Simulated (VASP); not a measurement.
# Sound and unsound inputs on Nb

Which changes to a sound input spoil a run on Nb, which are harmless, and which give a warning? All runs use PBE. The start is a cell from a database of measured crystal structures.

Main program and level: VASP 6.6.1; PBE; plane waves and PAW (Nb_sv).

### 1. Set-up

It takes space group Im-3m (No. 229, cubic). The conventional cell has a = 3.301 Å, b = 3.301 Å, c = 3.301 Å, α = 90.00°, β = 90.00°, γ = 90.00°. Nearest to Nb lie 8 Nb at 2.86 Å.

### 2. Reference run

A single point writes out the density, ELF and the potential. PBE, the usual starting point, adds the gradient of the density.

INCAR reads:

```
SYSTEM = Nb
PREC = Accurate
ENCUT = 400
EDIFF = 1E-06
NELM = 100
ISMEAR = -1
SIGMA = 0.05
LREAL = .FALSE.
ALGO = Normal
GGA = PE
NBANDS = 12
LASPH = .TRUE.
LORBIT = 11
LWAVE = .FALSE.
LCHARG = .TRUE.
ISIF = 2
LELF = .TRUE.
LVHAR = .TRUE.
```

POSCAR reads:

```
Nb
1.0
   -1.6506050000      1.6506050000      1.6506050000
    1.6506050000     -1.6506050000      1.6506050000
    1.6506050000      1.6506050000     -1.6506050000
Nb
1
Direct
    0.0000000000      0.0000000000      0.0000000000
```

KPOINTS reads:

```
Automatic mesh
0
Gamma
9 9 9
0 0 0
```

Potentials, in the order of the species: Nb_sv (PBE family, release 64).

Started as:

```sh
mpirun -np 2 vasp_std
```

What it wrote:

```text
[banner, memory and clock lines left out]
running    2 mpi-ranks, on    1 nodes
 distrk:  each k-point on    2 cores,    1 groups
 distr:  one band on    1 cores,    2 groups

 POSCAR found type information on POSCAR Nb
 POSCAR found :  1 types and       1 ions
 LDA part: xc-table for (Slater+PW92), standard interpolation
 POSCAR, INCAR and KPOINTS ok, starting setup
 FFT: planning ... GRIDC
 FFT: planning ... GRID_SOFT
 FFT: planning ... GRID
 WAVECAR not read
 entering main loop
       N       E                     dE             d eps       ncg     rms          rms(c)
DAV:   1     0.948656661024E+02    0.94866E+02   -0.64190E+03   848   0.893E+02
DAV:   2    -0.694300342818E+01   -0.10181E+03   -0.98191E+02   936   0.333E+02
DAV:   3    -0.104768420848E+02   -0.35338E+01   -0.34100E+01  1188   0.543E+01
DAV:   4    -0.106397543194E+02   -0.16291E+00   -0.16230E+00  1136   0.107E+01
DAV:   5    -0.106463934196E+02   -0.66391E-02   -0.66381E-02  1220   0.176E+00    0.742E+00
DAV:   6    -0.102710664581E+02    0.37533E+00   -0.56717E-01  1336   0.915E+00    0.261E+00
DAV:   7    -0.102241849843E+02    0.46881E-01   -0.17974E-01  1380   0.510E+00    0.929E-01
DAV:   8    -0.102285942953E+02   -0.44093E-02   -0.10484E-02   996   0.133E+00    0.555E-02
DAV:   9    -0.102286338037E+02   -0.39508E-04   -0.73672E-04  1360   0.261E-01    0.339E-02
DAV:  10    -0.102286459623E+02   -0.12159E-04   -0.17786E-05  1020   0.545E-02    0.102E-02
DAV:  11    -0.102286384602E+02    0.75021E-05   -0.26512E-06  1032   0.244E-02    0.227E-03
DAV:  12    -0.102286384695E+02   -0.93776E-08   -0.92829E-08   624   0.390E-03
   1 F= -.10228638E+02 E0= -.10222688E+02  d E =-.119007E-01
```

Wall time 4.4 s (2 MPI ranks of Intel Xeon Platinum 8259CL at 2.50GHz (Skylake/Cascade Lake), shared host); peak memory 0.21 GiB; 7.7 s of CPU time.

Lines that name or quote the potential files are left out of all logs, and their timing lines are given in words.

Parts of OUTCAR (step 2):

```text
ion  position               nearest neighbor table
   1  0.000  0.000  0.000-

  LATTYP: Found a body centered cubic cell.
 ALAT       =     3.3012100000

 Subroutine GETGRP returns: Found 48 space group operations
 (whereof 48 operations were pure point group operations)

The static configuration has the point symmetry O_h .

 Found     35 irreducible k-points:

   k-points           NKPTS =     35   k-points in BZ     NKDIM =     35   number of bands    NBANDS=     12

   dimension x,y,z NGX =    20 NGY =   20 NGZ =   20
   dimension x,y,z NGXF=    40 NGYF=   40 NGZF=   40

   ENCUT  =  400.0 eV  29.40 Ry    5.42 a.u.   4.66  4.66  4.66*2*pi/ulx,y,z

   NELECT =      13.0000    total number of electrons

 k-points in reciprocal lattice and weights: Automatic mesh
   0.00000000  0.00000000  0.00000000       0.001
   0.11111111  0.00000000  0.00000000       0.016
   0.22222222  0.00000000  0.00000000       0.016
   0.33333333  0.00000000  0.00000000       0.016
   0.44444444  0.00000000  0.00000000       0.016
   0.11111111  0.11111111  0.00000000       0.033
   0.22222222  0.11111111  0.00000000       0.066
   0.33333333  0.11111111  0.00000000       0.066
   0.44444444  0.11111111  0.00000000       0.033
[...]
-0.44444444 -0.44444444  0.33333333       0.011
  -0.44444444  0.44444444  0.44444444       0.008

 average (electrostatic) potential at core
       1 -76.7369

 E-fermi :  11.2086

 k-point     1 :       0.0000    0.0000    0.0000
  band No.  band energies     occupation
      1     -43.1523      2.00000
      2     -18.4526      2.00000
      3     -18.4526      2.00000
      4     -18.4526      2.00000
      5       5.2735      2.00000
      6      11.5725      0.00138
      7      11.5725      0.00138
      8      11.5725      0.00138
      9      14.4868      0.00000
     10      14.4868      0.00000
    ...

 k-point     2 :       0.1111    0.0000    0.0000
  band No.  band energies     occupation
      1     -43.1240      2.00000
      2     -18.6238      2.00000
      3     -18.5046      2.00000
      4     -18.4541      2.00000
      5       5.7688      2.00000
      6      11.2733      0.43031
      7      11.4766      0.00936
      8      12.0569      0.00000
      9      14.0951      0.00000
     10      14.4925      0.00000
    ...

 k-point     3 :       0.2222    0.0000    0.0000
  band No.  band energies     occupation
    ...
      3     -18.6343      2.00000
      4     -18.4582      2.00000
      5       6.9366      2.00000
      6      10.6074      1.99999
      7      11.1282      1.66620
      8      13.4345      0.00000
      9      13.9022      0.00000
     10      14.5872      0.00000
     11      25.8483      0.00000
     12      27.4215      0.00000

  Total        0.0216653      0.0216653      0.0216653     -0.0000000     -0.0000000     -0.0000000
  in kB        1.9296843      1.9296843      1.9296843     -0.0000000     -0.0000000     -0.0000000
  external PRESSURE =       1.9296843 kB  Pullay stress =       0.0000000 kB

  energy-cutoff  :      400.00
  volume of cell :       17.99
      direct lattice vectors                 reciprocal lattice vectors
    -1.650605000  1.650605000  1.650605000     0.000000000  0.302919233  0.302919233
     1.650605000 -1.650605000  1.650605000     0.302919233  0.000000000  0.302919233
     1.650605000  1.650605000 -1.650605000     0.302919233  0.302919233  0.000000000

 POSITION                                       TOTAL-FORCE (eV/Angst)
 -----------------------------------------------------------------------------------
      0.00000      0.00000      0.00000         0.000000      0.000000      0.000000
 -----------------------------------------------------------------------------------
    total drift:                                0.000000     -0.000000      0.000000

  FREE ENERGIE OF THE ION-ELECTRON SYSTEM (eV)
  ---------------------------------------------------
  free  energy   TOTEN  =       -10.2286384695 eV

  energy  without entropy=      -10.2167377277  energy(sigma->0) =      -10.22268810

 total charge
# of ion       s       p       d       tot
------------------------------------------
    1        2.218   5.998   2.525  10.741

[... 3 further parts left out ...]
```

This run has no spin polarisation. Its electron count is odd, so without a moment it is a metal by construction. The k-mesh is coarse for a metal.

This step gave:

```yaml
scf_cycles: 12
electrons: 13
bands: 12
irreducible_k_points: 35
symmetry_operations: 48
free_energy_toten: -10.23 eV
energy_at_zero_smearing: -10.22 eV
fermi_energy: 11.21 eV
pressure: 0.1930 GPa
metallic_judged_on_the_points_sampled: yes
```

ELF in the ac plane of the conventional cell at fractional y = 0.000, with atoms of Nb within 0.2 Å of it. It is the smooth field of the valence electrons, not physical close to the nuclei.

Ten even steps from '_' (0.17) to '@' (0.72), each cell a mean:
```
@@@@@@**::__::--..__--##@@@@
@@@@%%++....--==::__::**@@@@
%%##++::..::==++==....--**##
----::..::--++++++--....::--
____..::--====++++==--..____
....--==++====--==++++==::..
----==++++==------++++++==--
..::--==++====--====++==--::
____..::============--::..__
::......::==++++++--::....::
****==::..::==++==::..::++**
@@@@%%==....--==--..::++%%@@
@@@@@@**..__::--..__--##@@@@
@@@@@@**::__..--..__--%%@@@@
```
Columns run along a (3.3 Å), rows up along c (3.3 Å), edges of the conventional cell, whose origin can differ from the input's. Atoms in or near the plane, at fractional coordinates: Nb at (0.00, 0.00).

Electrostatic potential energy in the ac plane of the conventional cell at fractional y = 0.000, with atoms of Nb within 0.2 Å of it. With pseudopotentials it is smooth inside the atoms' cores, unlike the true potential.

Ten even steps from '0' (-72 eV) to '9' (2 eV), each cell a mean:
```
00147999986300
01258999997420
33579999998643
66899999999876
89999999999998
99999999999999
99999999999999
99999999999999
99999999999999
77899999999987
34689999999754
11368999998521
00147999996310
00137999986300
```
Columns run along a (3.3 Å; values clipped at the 3rd and 97th percentile), rows up along c (3.3 Å), edges of the conventional cell, whose origin can differ from the input's. Atoms in or near the plane, at fractional coordinates: Nb at (0.00, 0.00).

Valence density in the ac plane of the conventional cell at fractional y = 0.000, with atoms of Nb within 0.2 Å of it. It is the smooth field of the valence electrons, not physical close to the nuclei.

Ten even steps from '_' (0.2 e/Å³) to '@' (7.3 e/Å³), each cell a mean:
```
@@##==::______________::++%%
**++--..______________..==++
--::..__________________..::
____________________________
____________________________
____________________________
____________________________
____________________________
____________________________
____________________________
::....__________________..::
++==::..______________..--==
%%##==..______________::++##
@@%%++::______________--**@@
```
Columns run along a (3.3 Å), rows up along c (3.3 Å), edges of the conventional cell, whose origin can differ from the input's. Atoms in or near the plane, at fractional coordinates: Nb at (0.00, 0.00).

The pressure is 0.19 GPa and the largest force 0.000 eV/Å.

### 3. Self-consistent run (PBE) with a changed input

A single point gives energy, forces and stress at these settings. Some settings are moved from the usual, to see what they do.

INCAR reads:

```
SYSTEM = Nb
PREC = Accurate
ENCUT = 400
EDIFF = 1E-06
NELM = 100
ISMEAR = 1
SIGMA = 0.2
LREAL = .FALSE.
ALGO = Normal
GGA = PE
NBANDS = 12
LASPH = .TRUE.
LORBIT = 11
LWAVE = .FALSE.
LCHARG = .FALSE.
KPAR = 2
ISIF = 2
```

POSCAR is that of step 2.

KPOINTS is that of step 2.

Started as:

```sh
mpirun -np 2 vasp_std
```

What it wrote:

```text
[banner, memory and clock lines left out]
running    2 mpi-ranks, on    1 nodes
 distrk:  each k-point on    1 cores,    2 groups
 distr:  one band on    1 cores,    1 groups

 POSCAR found type information on POSCAR Nb
 POSCAR found :  1 types and       1 ions
 LDA part: xc-table for (Slater+PW92), standard interpolation
 POSCAR, INCAR and KPOINTS ok, starting setup
 FFT: planning ... GRIDC
 FFT: planning ... GRID_SOFT
 FFT: planning ... GRID
 WAVECAR not read
 entering main loop
       N       E                     dE             d eps       ncg     rms          rms(c)
DAV:   1     0.948683569579E+02    0.94868E+02   -0.64190E+03   848   0.893E+02
DAV:   2    -0.693709336903E+01   -0.10181E+03   -0.98187E+02   936   0.333E+02
DAV:   3    -0.104712632700E+02   -0.35342E+01   -0.34099E+01  1188   0.543E+01
DAV:   4    -0.106342543490E+02   -0.16299E+00   -0.16238E+00  1136   0.107E+01
DAV:   5    -0.106409013817E+02   -0.66470E-02   -0.66460E-02  1220   0.177E+00    0.742E+00
DAV:   6    -0.102657736137E+02    0.37513E+00   -0.56652E-01  1336   0.915E+00    0.261E+00
DAV:   7    -0.102189369903E+02    0.46837E-01   -0.17960E-01  1380   0.510E+00    0.929E-01
DAV:   8    -0.102233480038E+02   -0.44110E-02   -0.10469E-02   996   0.132E+00    0.545E-02
DAV:   9    -0.102233889525E+02   -0.40949E-04   -0.73274E-04  1352   0.258E-01    0.337E-02
DAV:  10    -0.102234013568E+02   -0.12404E-04   -0.18152E-05  1020   0.551E-02    0.104E-02
DAV:  11    -0.102233938521E+02    0.75047E-05   -0.27187E-06  1040   0.247E-02    0.227E-03
DAV:  12    -0.102233938792E+02   -0.27165E-07   -0.94975E-08   624   0.396E-03
   1 F= -.10223394E+02 E0= -.10222865E+02  d E =-.158534E-02
```

The job ended after 4 s (2 MPI ranks; peak memory 0.23 GiB).

Parts of OUTCAR (step 3):

```text
The static configuration has the point symmetry O_h .

 Found     35 irreducible k-points:

   NELECT =      13.0000    total number of electrons

 E-fermi :  11.2021

 k-point     1 :       0.0000    0.0000    0.0000
  band No.  band energies     occupation
      1     -43.1521      2.00000
      2     -18.4524      2.00000
      3     -18.4524      2.00000
      4     -18.4524      2.00000
      5       5.2736      2.00000
      6      11.5727     -0.02496
      7      11.5727     -0.02496
      8      11.5727     -0.02496
      9      14.4869     -0.00000
     10      14.4869     -0.00000
    ...

 k-point     2 :       0.1111    0.0000    0.0000
  band No.  band energies     occupation
      1     -43.1238      2.00000
      2     -18.6236      2.00000
      3     -18.5044      2.00000
      4     -18.4539      2.00000
      5       5.7688      2.00000
      6      11.2734      0.43665
      7      11.4767     -0.06542
      8      12.0570     -0.00000
      9      14.0953     -0.00000
     10      14.4926     -0.00000
    ...

  Total        0.0131234      0.0131234      0.0131234      0.0000000     -0.0000000     -0.0000000
  in kB        1.1688737      1.1688737      1.1688737      0.0000000     -0.0000000     -0.0000000
  external PRESSURE =       1.1688737 kB  Pullay stress =       0.0000000 kB

  FREE ENERGIE OF THE ION-ELECTRON SYSTEM (eV)
  ---------------------------------------------------
  free  energy   TOTEN  =       -10.2233938792 eV

  energy  without entropy=      -10.2218085372  energy(sigma->0) =      -10.22286543

[... 10 parts as in an earlier step ...]

[... 5 further parts left out ...]
```

This step gave:

| Item | Value |
| --- | --- |
| free energy (TOTEN) | -10.22 eV |
| Fermi energy | 11.20 eV |
| pressure | 0.1169 GPa |

Against the reference run the energy at zero smearing moves by -0.18 meV an atom and the pressure by -0.08 GPa.

### 4. Total energy, forces and stress (PBE) with a changed input

This run is made with a changed input; what comes of it follows.

INCAR reads:

```
SYSTEM = Nb
PREC = Accurate
ENCUT = 400
EDIFF = 1E-06
NELM = 64
ISMEAR = -1
SIGMA = 0.05
LREAL = .FALSE.
ALGO = Normal
GGA = PE
NBANDS = 5
LASPH = .TRUE.
LORBIT = 11
LWAVE = .FALSE.
LCHARG = .FALSE.
KPAR = 2
ISIF = 2
```

POSCAR is that of step 3.

KPOINTS is that of step 3.

Started as:

```sh
mpirun -np 2 vasp_std
```

What it wrote:

```text
[banner, memory and clock lines left out]
running    2 mpi-ranks, on    1 nodes
[...]
LDA part: xc-table for (Slater+PW92), standard interpolation
|                                                                             |
|     EEEEEEE  RRRRRR   RRRRRR   OOOOOOO  RRRRRR      ###     ###     ###     |
|     E        R     R  R     R  O     O  R     R     ###     ###     ###     |
|     E        R     R  R     R  O     O  R     R     ###     ###     ###     |
|     EEEEE    RRRRRR   RRRRRR   O     O  RRRRRR       #       #       #      |
|     E        R   R    R   R    O     O  R   R                               |
|     E        R    R   R    R   O     O  R    R      ###     ###     ###     |
|     EEEEEEE  R     R  R     R  OOOOOOO  R     R     ###     ###     ###     |
|                                                                             |
|     The number of bands is not sufficient to hold all electrons. I am       |
|     sorry, but this calculation does not make sense. If you want to         |
|     calculate only selected states, you need to set either EFERMI or        |
|     EREF. EREF specifies around which energy states are supposed to be      |
|     calculated.                                                             |
|     I found NBANDS = 5, NELECT = 13.                                        |
|                                                                             |
|       ---->  I REFUSE TO CONTINUE WITH THIS SICK JOB ... BYE!!! <----       |
|                                                                             |

1
1
```

Wall time 2.8 s (2 MPI ranks).

The input was rejected at the start.

VASP's message: “The number of bands is not sufficient to hold all electrons. I am sorry, but this calculation does not make sense. If you want to”. No number of this run is used.

The fault in the input: too few bands (NBANDS = 5). Raise NBANDS over half the electron count, with some empty bands.

### 5. A single point (PBE) with a changed input

A single point gives energy, forces and stress at these settings. Some settings are moved from the usual, to see what they do.

Changes to INCAR since step 4:

```diff
@@ -3,4 +3,4 @@
 ENCUT = 400
-EDIFF = 1E-06
-NELM = 64
+EDIFF = 1E-08
+NELM = 100
 ISMEAR = -1
@@ -10,3 +10,3 @@
 GGA = PE
-NBANDS = 5
+NBANDS = 12
 LASPH = .TRUE.
```

POSCAR is that of step 4.

KPOINTS is that of step 4.

Started as:

```sh
mpirun -np 2 vasp_std
```

What it wrote:

```text
[... set-up lines as in an earlier step ...]
 entering main loop
       N       E                     dE             d eps       ncg     rms          rms(c)
DAV:   1     0.948656661027E+02    0.94866E+02   -0.64190E+03   848   0.893E+02
DAV:   2    -0.694300342875E+01   -0.10181E+03   -0.98191E+02   936   0.333E+02
DAV:   3    -0.104768420846E+02   -0.35338E+01   -0.34100E+01  1188   0.543E+01
DAV:   4    -0.106397543177E+02   -0.16291E+00   -0.16230E+00  1136   0.107E+01
DAV:   5    -0.106463934176E+02   -0.66391E-02   -0.66381E-02  1220   0.176E+00    0.742E+00
DAV:   6    -0.102710664585E+02    0.37533E+00   -0.56717E-01  1336   0.915E+00    0.261E+00
DAV:   7    -0.102241849853E+02    0.46881E-01   -0.17974E-01  1380   0.510E+00    0.929E-01
DAV:   8    -0.102285942948E+02   -0.44093E-02   -0.10484E-02   996   0.133E+00    0.555E-02
DAV:   9    -0.102286338034E+02   -0.39509E-04   -0.73672E-04  1360   0.261E-01    0.339E-02
DAV:  10    -0.102286459620E+02   -0.12159E-04   -0.17786E-05  1020   0.545E-02    0.102E-02
DAV:  11    -0.102286384608E+02    0.75012E-05   -0.26583E-06  1060   0.244E-02    0.228E-03
DAV:  12    -0.102286384723E+02   -0.11512E-07   -0.12159E-07  1312   0.382E-03    0.119E-03
DAV:  13    -0.102286383732E+02    0.99126E-07   -0.75384E-09   724   0.115E-03    0.245E-04
DAV:  14    -0.102286383844E+02   -0.11222E-07   -0.14549E-09   580   0.560E-04    0.174E-04
DAV:  15    -0.102286383857E+02   -0.12778E-08   -0.31213E-10   512   0.219E-04
   1 F= -.10228638E+02 E0= -.10222688E+02  d E =-.119008E-01
```

Wall time 4.8 s (2 MPI ranks); peak memory 0.23 GiB.

OUTCAR, selected parts (step 5):

```text
The static configuration has the point symmetry O_h .

 Found     35 irreducible k-points:

   NELECT =      13.0000    total number of electrons

 E-fermi :  11.2086

 k-point     1 :       0.0000    0.0000    0.0000
  band No.  band energies     occupation
      1     -43.1524      2.00000
      2     -18.4527      2.00000
      3     -18.4527      2.00000
      4     -18.4527      2.00000
      5       5.2736      2.00000
      6      11.5725      0.00138
      7      11.5725      0.00138
      8      11.5725      0.00138
      9      14.4868      0.00000
     10      14.4868      0.00000
    ...

 k-point     2 :       0.1111    0.0000    0.0000
  band No.  band energies     occupation
      1     -43.1241      2.00000
      2     -18.6239      2.00000
      3     -18.5047      2.00000
      4     -18.4542      2.00000
      5       5.7688      2.00000
      6      11.2733      0.43036
      7      11.4765      0.00936
      8      12.0569      0.00000
      9      14.0951      0.00000
     10      14.4924      0.00000
    ...

  Total        0.0218406      0.0218406      0.0218406      0.0000000      0.0000000      0.0000000
  in kB        1.9452943      1.9452943      1.9452943      0.0000000      0.0000000      0.0000000
  external PRESSURE =       1.9452943 kB  Pullay stress =       0.0000000 kB

 POSITION                                       TOTAL-FORCE (eV/Angst)
 -----------------------------------------------------------------------------------
      0.00000      0.00000      0.00000         0.000000     -0.000000     -0.000000
 -----------------------------------------------------------------------------------
    total drift:                                0.000000     -0.000000     -0.000000

  FREE ENERGIE OF THE ION-ELECTRON SYSTEM (eV)
  ---------------------------------------------------
  free  energy   TOTEN  =       -10.2286383857 eV

  energy  without entropy=      -10.2167376029  energy(sigma->0) =      -10.22268799

[... 9 parts as in an earlier step ...]

[... 5 further parts left out ...]
```

Numbers from this step:

```yaml
scf_cycles: 15
free_energy_toten: -10.23 eV
fermi_energy: 11.21 eV
pressure: 0.1945 GPa
```

Energy and pressure equal those of the reference run, within 0.01 meV an atom and 0.01 GPa.

The run ends at a pressure of 0.19 GPa.

(Part 1 of 3 ends here.)

[Lines on the potential files, build, host, timing and source positions are cut from VASP's logs without a mark.]

[Logs are printed without paths, hosts, clocks, repeated set-up lines and the standing remarks that a program may print on its own settings, such as how far it seeks lower states.]

[Hosts, paths, dates, database ids (printed as entryN), source tags and the programs' standing remarks are cut or masked in the printed files.]

[A measured line is paired with the nearest computed mode of its activity, which favours agreement.]

[In band tables of VASP the shares of atoms and orbitals are scaled to a sum of 1 inside the atoms' spheres.]
